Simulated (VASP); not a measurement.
Method: PBE GGA, VASP's PBE PAW potentials (set 64) (plane waves; VASP).

The input files of a VASP run:

File QPOINTS:
```
k-points along high-symmetry lines
13
Line-mode
Cartesian
  0.000000   0.000000   0.000000 ! GAMMA
  0.000000   0.237575   0.000000 ! X

  0.000000   0.237575   0.000000 ! X
  0.059394   0.237575   0.059394 ! U

  0.178181   0.178181  -0.000000 ! K
  0.000000   0.000000   0.000000 ! GAMMA

  0.000000   0.000000   0.000000 ! GAMMA
  0.118787   0.118787   0.118787 ! L

  0.118787   0.118787   0.118787 ! L
  0.118787   0.237575  -0.000000 ! W

  0.118787   0.237575  -0.000000 ! W
  0.000000   0.237575   0.000000 ! X
```

**INCAR**
```
SYSTEM = Au
PREC = Accurate
ENCUT = 400
EDIFF = 1E-7
NELM = 100
ALGO = Normal
LREAL = .FALSE.
LASPH = .TRUE.
ISMEAR = 1
SIGMA = 0.1
GGA = PE
LMAXMIX = 6
LWAVE = .FALSE.
LCHARG = .FALSE.
IBRION = 6
NFREE = 2
POTIM = 0.015
NSW = 1
ISIF = 2
LPHON_DISPERSION = .TRUE.
```

**POSCAR**
```
Au
1
    0.0000000000     8.4184034192     8.4184034192
    8.4184034192     0.0000000000     8.4184034192
    8.4184034192     8.4184034192     0.0000000000
Au
64
Direct
  0.0000000000   0.0000000000   0.0000000000
  0.0000000000   0.0000000000   0.2500000000
  0.0000000000   0.0000000000   0.5000000000
  0.0000000000   0.0000000000   0.7500000000
  0.0000000000   0.2500000000   0.0000000000
  0.0000000000   0.2500000000   0.2500000000
  0.0000000000   0.2500000000   0.5000000000
  0.0000000000   0.2500000000   0.7500000000
  0.0000000000   0.5000000000   0.0000000000
  0.0000000000   0.5000000000   0.2500000000
  0.0000000000   0.5000000000   0.5000000000
  0.0000000000   0.5000000000   0.7500000000
  0.0000000000   0.7500000000   0.0000000000
  0.0000000000   0.7500000000   0.2500000000
  0.0000000000   0.7500000000   0.5000000000
  0.0000000000   0.7500000000   0.7500000000
  0.2500000000   0.0000000000   0.0000000000
  0.2500000000   0.0000000000   0.2500000000
  0.2500000000   0.0000000000   0.5000000000
  0.2500000000   0.0000000000   0.7500000000
  0.2500000000   0.2500000000   0.0000000000
  0.2500000000   0.2500000000   0.2500000000
  0.2500000000   0.2500000000   0.5000000000
  0.2500000000   0.2500000000   0.7500000000
  0.2500000000   0.5000000000   0.0000000000
  0.2500000000   0.5000000000   0.2500000000
  0.2500000000   0.5000000000   0.5000000000
  0.2500000000   0.5000000000   0.7500000000
  0.2500000000   0.7500000000   0.0000000000
  0.2500000000   0.7500000000   0.2500000000
  0.2500000000   0.7500000000   0.5000000000
  0.2500000000   0.7500000000   0.7500000000
  0.5000000000   0.0000000000   0.0000000000
  0.5000000000   0.0000000000   0.2500000000
  0.5000000000   0.0000000000   0.5000000000
  0.5000000000   0.0000000000   0.7500000000
  0.5000000000   0.2500000000   0.0000000000
  0.5000000000   0.2500000000   0.2500000000
  0.5000000000   0.2500000000   0.5000000000
  0.5000000000   0.2500000000   0.7500000000
  0.5000000000   0.5000000000   0.0000000000
  0.5000000000   0.5000000000   0.2500000000
  0.5000000000   0.5000000000   0.5000000000
  0.5000000000   0.5000000000   0.7500000000
  0.5000000000   0.7500000000   0.0000000000
  0.5000000000   0.7500000000   0.2500000000
  0.5000000000   0.7500000000   0.5000000000
  0.5000000000   0.7500000000   0.7500000000
  0.7500000000   0.0000000000   0.0000000000
  0.7500000000   0.0000000000   0.2500000000
  0.7500000000   0.0000000000   0.5000000000
  0.7500000000   0.0000000000   0.7500000000
  0.7500000000   0.2500000000   0.0000000000
  0.7500000000   0.2500000000   0.2500000000
  0.7500000000   0.2500000000   0.5000000000
  0.7500000000   0.2500000000   0.7500000000
  0.7500000000   0.5000000000   0.0000000000
  0.7500000000   0.5000000000   0.2500000000
  0.7500000000   0.5000000000   0.5000000000
  0.7500000000   0.5000000000   0.7500000000
  0.7500000000   0.7500000000   0.0000000000
  0.7500000000   0.7500000000   0.2500000000
  0.7500000000   0.7500000000   0.5000000000
  0.7500000000   0.7500000000   0.7500000000
```

### KPOINTS
```
Automatic
0
G
  3 3 3
0 0 0
```

POTCAR, in this order: Au (PBE.64 set). Program: vasp_std.

What VASP printed:

### OUTCAR
```
 ion  position               nearest neighbor table
   1  0.000  0.000  0.000-   2 2.98   4 2.98   5 2.98   8 2.98  13 2.98  14 2.98  17 2.98  20 2.98
                            29 2.98  49 2.98  50 2.98  53 2.98
   2  0.000  0.000  0.250-   1 2.98   3 2.98   5 2.98   6 2.98  14 2.98  15 2.98  17 2.98  18 2.98
                            30 2.98  50 2.98  51 2.98  54 2.98
   3  0.000  0.000  0.500-   2 2.98   4 2.98   6 2.98   7 2.98  15 2.98  16 2.98  18 2.98  19 2.98
                            31 2.98  51 2.98  52 2.98  55 2.98
   4  0.000  0.000  0.750-   1 2.98   3 2.98   7 2.98   8 2.98  13 2.98  16 2.98  19 2.98  20 2.98
                            32 2.98  49 2.98  52 2.98  56 2.98
   5  0.000  0.250  0.000-   1 2.98   2 2.98   6 2.98   8 2.98   9 2.98  12 2.98  17 2.98  21 2.98
                            24 2.98  53 2.98  54 2.98  57 2.98
   6  0.000  0.250  0.250-   2 2.98   3 2.98   5 2.98   7 2.98   9 2.98  10 2.98  18 2.98  21 2.98
                            22 2.98  54 2.98  55 2.98  58 2.98
   7  0.000  0.250  0.500-   3 2.98   4 2.98   6 2.98   8 2.98  10 2.98  11 2.98  19 2.98  22 2.98
                            23 2.98  55 2.98  56 2.98  59 2.98
   8  0.000  0.250  0.750-   1 2.98   4 2.98   5 2.98   7 2.98  11 2.98  12 2.98  20 2.98  23 2.98
                            24 2.98  53 2.98  56 2.98  60 2.98
   9  0.000  0.500  0.000-   5 2.98   6 2.98  10 2.98  12 2.98  13 2.98  16 2.98  21 2.98  25 2.98
                            28 2.98  57 2.98  58 2.98  61 2.98
  10  0.000  0.500  0.250-   6 2.98   7 2.98   9 2.98  11 2.98  13 2.98  14 2.98  22 2.98  25 2.98
                            26 2.98  58 2.98  59 2.98  62 2.98
  11  0.000  0.500  0.500-   7 2.98   8 2.98  10 2.98  12 2.98  14 2.98  15 2.98  23 2.98  26 2.98
                            27 2.98  59 2.98  60 2.98  63 2.98
  12  0.000  0.500  0.750-   5 2.98   8 2.98   9 2.98  11 2.98  15 2.98  16 2.98  24 2.98  27 2.98
                            28 2.98  57 2.98  60 2.98  64 2.98
  13  0.000  0.750  0.000-   1 2.98   4 2.98   9 2.98  10 2.98  14 2.98  16 2.98  25 2.98  29 2.98
                            32 2.98  49 2.98  61 2.98  62 2.98
  14  0.000  0.750  0.250-   1 2.98   2 2.98  10 2.98  11 2.98  13 2.98  15 2.98  26 2.98  29 2.98
                            30 2.98  50 2.98  62 2.98  63 2.98
  15  0.000  0.750  0.500-   2 2.98   3 2.98  11 2.98  12 2.98  14 2.98  16 2.98  27 2.98  30 2.98
                            31 2.98  51 2.98  63 2.98  64 2.98
  16  0.000  0.750  0.750-   3 2.98   4 2.98   9 2.98  12 2.98  13 2.98  15 2.98  28 2.98  31 2.98
                            32 2.98  52 2.98  61 2.98  64 2.98
  17  0.250  0.000  0.000-   1 2.98   2 2.98   5 2.98  18 2.98  20 2.98  21 2.98  24 2.98  29 2.98
                            30 2.98  33 2.98  36 2.98  45 2.98
  18  0.250  0.000  0.250-   2 2.98   3 2.98   6 2.98  17 2.98  19 2.98  21 2.98  22 2.98  30 2.98
                            31 2.98  33 2.98  34 2.98  46 2.98
  19  0.250  0.000  0.500-   3 2.98   4 2.98   7 2.98  18 2.98  20 2.98  22 2.98  23 2.98  31 2.98
                            32 2.98  34 2.98  35 2.98  47 2.98
  20  0.250  0.000  0.750-   1 2.98   4 2.98   8 2.98  17 2.98  19 2.98  23 2.98  24 2.98  29 2.98
                            32 2.98  35 2.98  36 2.98  48 2.98
  21  0.250  0.250  0.000-   5 2.98   6 2.98   9 2.98  17 2.98  18 2.98  22 2.98  24 2.98  25 2.98
                            28 2.98  33 2.98  37 2.98  40 2.98
  22  0.250  0.250  0.250-   6 2.98   7 2.98  10 2.98  18 2.98  19 2.98  21 2.98  23 2.98  25 2.98
                            26 2.98  34 2.98  37 2.98  38 2.98
  23  0.250  0.250  0.500-   7 2.98   8 2.98  11 2.98  19 2.98  20 2.98  22 2.98  24 2.98  26 2.98
                            27 2.98  35 2.98  38 2.98  39 2.98
  24  0.250  0.250  0.750-   5 2.98   8 2.98  12 2.98  17 2.98  20 2.98  21 2.98  23 2.98  27 2.98
                            28 2.98  36 2.98  39 2.98  40 2.98
  25  0.250  0.500  0.000-   9 2.98  10 2.98  13 2.98  21 2.98  22 2.98  26 2.98  28 2.98  29 2.98
                            32 2.98  37 2.98  41 2.98  44 2.98
  26  0.250  0.500  0.250-  10 2.98  11 2.98  14 2.98  22 2.98  23 2.98  25 2.98  27 2.98  29 2.98
                            30 2.98  38 2.98  41 2.98  42 2.98
  27  0.250  0.500  0.500-  11 2.98  12 2.98  15 2.98  23 2.98  24 2.98  26 2.98  28 2.98  30 2.98
                            31 2.98  39 2.98  42 2.98  43 2.98
  28  0.250  0.500  0.750-   9 2.98  12 2.98  16 2.98  21 2.98  24 2.98  25 2.98  27 2.98  31 2.98
                            32 2.98  40 2.98  43 2.98  44 2.98
  29  0.250  0.750  0.000-   1 2.98  13 2.98  14 2.98  17 2.98  20 2.98  25 2.98  26 2.98  30 2.98
                            32 2.98  41 2.98  45 2.98  48 2.98
  30  0.250  0.750  0.250-   2 2.98  14 2.98  15 2.98  17 2.98  18 2.98  26 2.98  27 2.98  29 2.98
                            31 2.98  42 2.98  45 2.98  46 2.98
  31  0.250  0.750  0.500-   3 2.98  15 2.98  16 2.98  18 2.98  19 2.98  27 2.98  28 2.98  30 2.98
                            32 2.98  43 2.98  46 2.98  47 2.98
  32  0.250  0.750  0.750-   4 2.98  13 2.98  16 2.98  19 2.98  20 2.98  25 2.98  28 2.98  29 2.98
                            31 2.98  44 2.98  47 2.98  48 2.98
  33  0.500  0.000  0.000-  17 2.98  18 2.98  21 2.98  34 2.98  36 2.98  37 2.98  40 2.98  45 2.98
                            46 2.98  49 2.98  52 2.98  61 2.98
  34  0.500  0.000  0.250-  18 2.98  19 2.98  22 2.98  33 2.98  35 2.98  37 2.98  38 2.98  46 2.98
                            47 2.98  49 2.98  50 2.98  62 2.98
  35  0.500  0.000  0.500-  19 2.98  20 2.98  23 2.98  34 2.98  36 2.98  38 2.98  39 2.98  47 2.98
                            48 2.98  50 2.98  51 2.98  63 2.98
  36  0.500  0.000  0.750-  17 2.98  20 2.98  24 2.98  33 2.98  35 2.98  39 2.98  40 2.98  45 2.98
                            48 2.98  51 2.98  52 2.98  64 2.98
  37  0.500  0.250  0.000-  21 2.98  22 2.98  25 2.98  33 2.98  34 2.98  38 2.98  40 2.98  41 2.98
                            44 2.98  49 2.98  53 2.98  56 2.98
...
```

### OSZICAR
```
       N       E                     dE             d eps       ncg     rms          rms(c)
DAV:   1     0.422830612985E+04    0.42283E+04   -0.30731E+05  3384   0.131E+03
DAV:   2    -0.405472372555E+02   -0.42689E+04   -0.40488E+04  3608   0.318E+02
DAV:   3    -0.218408732553E+03   -0.17786E+03   -0.17111E+03  3624   0.592E+01
DAV:   4    -0.221410806292E+03   -0.30021E+01   -0.29809E+01  3578   0.763E+00
DAV:   5    -0.221454326121E+03   -0.43520E-01   -0.43473E-01  3572   0.884E-01    0.570E+01
DAV:   6    -0.205842138059E+03    0.15612E+02   -0.43524E+01  3492   0.122E+01    0.384E+01
DAV:   7    -0.205065722983E+03    0.77642E+00   -0.40364E+00  3484   0.350E+00    0.164E+01
DAV:   8    -0.204959312301E+03    0.10641E+00   -0.37335E-01  3474   0.106E+00    0.172E+00
DAV:   9    -0.204958740155E+03    0.57215E-03   -0.19131E-03  3548   0.782E-02    0.155E-01
DAV:  10    -0.204959364921E+03   -0.62477E-03   -0.36270E-04  3492   0.418E-02    0.156E-02
DAV:  11    -0.204959356294E+03    0.86267E-05   -0.22813E-05  3570   0.847E-03    0.388E-03
DAV:  12    -0.204959355754E+03    0.54065E-06   -0.53603E-07  3004   0.142E-03    0.383E-03
DAV:  13    -0.204959353775E+03    0.19781E-05   -0.49473E-08  1814   0.400E-04    0.802E-04
DAV:  14    -0.204959353810E+03   -0.34262E-07   -0.29927E-09  1766   0.856E-05
   1 F= -.20495935E+03 E0= -.20496053E+03  d E =0.351845E-02
 Found     1 degrees of freedom:
       N       E                     dE             d eps       ncg     rms          rms(c)
DAV:   1    -0.204957736803E+03    0.16170E-02   -0.14525E+00  5112   0.155E+00    0.872E-02
DAV:   2    -0.204959001962E+03   -0.12652E-02   -0.12710E-02  5272   0.195E-01    0.603E-02
DAV:   3    -0.204958956280E+03    0.45681E-04   -0.21449E-04  5352   0.223E-02    0.457E-02
DAV:   4    -0.204958912702E+03    0.43579E-04   -0.16624E-04  5232   0.163E-02    0.100E-02
DAV:   5    -0.204958914010E+03   -0.13082E-05   -0.77780E-06  5440   0.488E-03    0.699E-03
DAV:   6    -0.204958913675E+03    0.33515E-06   -0.48762E-07  5216   0.181E-03    0.447E-03
DAV:   7    -0.204958913142E+03    0.53277E-06   -0.29793E-06  5176   0.207E-03    0.523E-04
DAV:   8    -0.204958913143E+03   -0.95315E-09   -0.44189E-08  2984   0.380E-04
   2 F= -.20495891E+03 E0= -.20496009E+03  d E =0.353228E-02
       N       E                     dE             d eps       ncg     rms          rms(c)
DAV:   1    -0.204954761627E+03    0.41515E-02   -0.51697E+00  5088   0.275E+00    0.166E-01
DAV:   2    -0.204959216002E+03   -0.44544E-02   -0.44668E-02  5266   0.367E-01    0.116E-01
DAV:   3    -0.204959056249E+03    0.15975E-03   -0.75074E-04  5320   0.418E-02    0.868E-02
DAV:   4    -0.204958912481E+03    0.14377E-03   -0.64270E-04  5242   0.319E-02    0.180E-02
DAV:   5    -0.204958916620E+03   -0.41387E-05   -0.17083E-05  5392   0.824E-03    0.130E-02
DAV:   6    -0.204958914981E+03    0.16396E-05   -0.17738E-06  5226   0.333E-03    0.797E-03
DAV:   7    -0.204958913150E+03    0.18306E-05   -0.10402E-05  5208   0.387E-03    0.104E-03
DAV:   8    -0.204958913145E+03    0.47003E-08   -0.17317E-07  3858   0.718E-04
   3 F= -.20495891E+03 E0= -.20496009E+03  d E =0.353227E-02
```

File OUTCAR:
```
------------------------ aborting loop because EDIFF is reached ----------------------------------------
  FORCE on cell =-STRESS in cart. coord.  units (eV):
  Direction    XX          YY          ZZ          XY          YZ          ZX
  --------------------------------------------------------------------------------------
  Total      -33.8076653    -33.8083246    -33.8083246     -0.0000000      0.0000000      0.0000000
  in kB      -45.3948480    -45.3957332    -45.3957332     -0.0000000      0.0000000      0.0000000
  external PRESSURE =     -45.3954381 kB  Pullay stress =       0.0000000 kB
  volume of cell :     1193.22
      direct lattice vectors                 reciprocal lattice vectors
     0.000000000  8.418403419  8.418403419    -0.059393685  0.059393685  0.059393685
     8.418403419  0.000000000  8.418403419     0.059393685 -0.059393685  0.059393685
     8.418403419  8.418403419  0.000000000     0.059393685  0.059393685 -0.059393685
 POSITION                                       TOTAL-FORCE (eV/Angst)
 -----------------------------------------------------------------------------------
     -0.01500      0.00000      0.00000         0.059166      0.000000      0.000000
      2.10460      2.10460      0.00000        -0.008877     -0.011060      0.000000
      4.20920      4.20920      0.00000         0.001580      0.002049      0.000000
      6.31380      6.31380      0.00000        -0.009376     -0.011741      0.000000
      2.10460      0.00000      2.10460        -0.008877      0.000000     -0.011060
      4.20920      2.10460      2.10460        -0.000569     -0.000284     -0.000284
      6.31380      4.20920      2.10460        -0.000213     -0.000286     -0.000171
      8.41840      6.31380      2.10460         0.004529      0.000013     -0.000013
      4.20920      0.00000      4.20920         0.001580      0.000000      0.002049
      6.31380      2.10460      4.20920        -0.000213     -0.000171     -0.000286
      8.41840      4.20920      4.20920         0.000441     -0.000000     -0.000000
     10.52300      6.31380      4.20920        -0.000213     -0.000172     -0.000285
      6.31380      0.00000      6.31380        -0.009376      0.000000     -0.011741
      8.41840      2.10460      6.31380         0.004529     -0.000013      0.000013
     10.52300      4.20920      6.31380        -0.000213     -0.000285     -0.000172
     12.62761      6.31380      6.31380        -0.000570     -0.000287     -0.000287
      0.00000      2.10460      2.10460         0.004529     -0.000013     -0.000013
      2.10460      4.20920      2.10460        -0.000213     -0.000285      0.000172
      4.20920      6.31380      2.10460        -0.000570     -0.000287      0.000287
      6.31380      8.41840      2.10460        -0.009376      0.000000      0.011741
      2.10460      2.10460      4.20920        -0.000213      0.000172     -0.000285
      4.20920      4.20920      4.20920        -0.000357      0.000000      0.000000
      6.31380      6.31380      4.20920        -0.000213      0.000171      0.000286
      8.41840      8.41840      4.20920         0.000504      0.000000     -0.000010
      4.20920      2.10460      6.31380        -0.000570      0.000287     -0.000287
      6.31380      4.20920      6.31380        -0.000213      0.000286      0.000171
      8.41840      6.31380      6.31380         0.000031      0.000002      0.000002
     10.52300      8.41840      6.31380        -0.000015      0.000000     -0.000089
      6.31380      2.10460      8.41840        -0.009376      0.011741      0.000000
      8.41840      4.20920      8.41840         0.000504     -0.000010      0.000000
     10.52300      6.31380      8.41840        -0.000015     -0.000089      0.000000
     12.62761      8.41840      8.41840        -0.002966      0.000000      0.000000
      0.00000      4.20920      4.20920         0.000441      0.000000      0.000000
      2.10460      6.31380      4.20920        -0.000213     -0.000172      0.000285
      4.20920      8.41840      4.20920         0.001580      0.000000     -0.002049
      6.31380     10.52300      4.20920        -0.000213     -0.000171      0.000286
      2.10460      4.20920      6.31380        -0.000213      0.000285     -0.000172
      4.20920      6.31380      6.31380        -0.000569      0.000284      0.000284
      6.31380      8.41840      6.31380        -0.000013      0.000000      0.000086
      8.41840     10.52300      6.31380         0.000031     -0.000002      0.000002
      4.20920      4.20920      8.41840         0.001580     -0.002049      0.000000
      6.31380      6.31380      8.41840        -0.000013      0.000086      0.000000
      8.41840      8.41840      8.41840         0.001071      0.000000      0.000000
     10.52300     10.52300      8.41840        -0.000015      0.000089      0.000000
      6.31380      4.20920     10.52300        -0.000213      0.000286     -0.000171
      8.41840      6.31380     10.52300         0.000031      0.000002     -0.000002
     10.52300      8.41840     10.52300        -0.000015      0.000000      0.000089
     12.62761     10.52300     10.52300        -0.000570      0.000287      0.000287
      0.00000      6.31380      6.31380         0.004529      0.000013      0.000013
      2.10460      8.41840      6.31380        -0.008877      0.000000      0.011060
      4.20920     10.52300      6.31380        -0.000569     -0.000284      0.000284
      6.31380     12.62761      6.31380        -0.000213     -0.000286      0.000171
      2.10460      6.31380      8.41840        -0.008877      0.011060      0.000000
      4.20920      8.41840      8.41840        -0.002925      0.000000      0.000000
      6.31380     10.52300      8.41840        -0.000013     -0.000086      0.000000
      8.41840     12.62761      8.41840         0.000504      0.000010      0.000000
      4.20920      6.31380     10.52300        -0.000569      0.000284     -0.000284
      6.31380      8.41840     10.52300        -0.000013      0.000000     -0.000086
      8.41840     10.52300     10.52300         0.000031     -0.000002     -0.000002
     10.52300     12.62761     10.52300        -0.000213      0.000285      0.000172
      6.31380      6.31380     12.62761        -0.000213      0.000171     -0.000286
      8.41840      8.41840     12.62761         0.000504      0.000000      0.000010
     10.52300     10.52300     12.62761        -0.000213      0.000172      0.000285
     12.62761     12.62761     12.62761        -0.000357      0.000000      0.000000
 -----------------------------------------------------------------------------------
    total drift:                                0.000469     -0.000000     -0.000000
  FREE ENERGIE OF THE ION-ELECTRON SYSTEM (eV)
  ---------------------------------------------------
  free  energy   TOTEN  =      -204.9589131453 eV

  energy  without entropy=     -204.9624454193  energy(sigma->0) =     -204.96009057
```
(Selected blocks of OUTCAR.)

The cell is a 4×4×4 supercell of fcc Au, deliberately stretched beyond its equilibrium volume (hence the negative pressure), as one point in a series of phonons against volume.
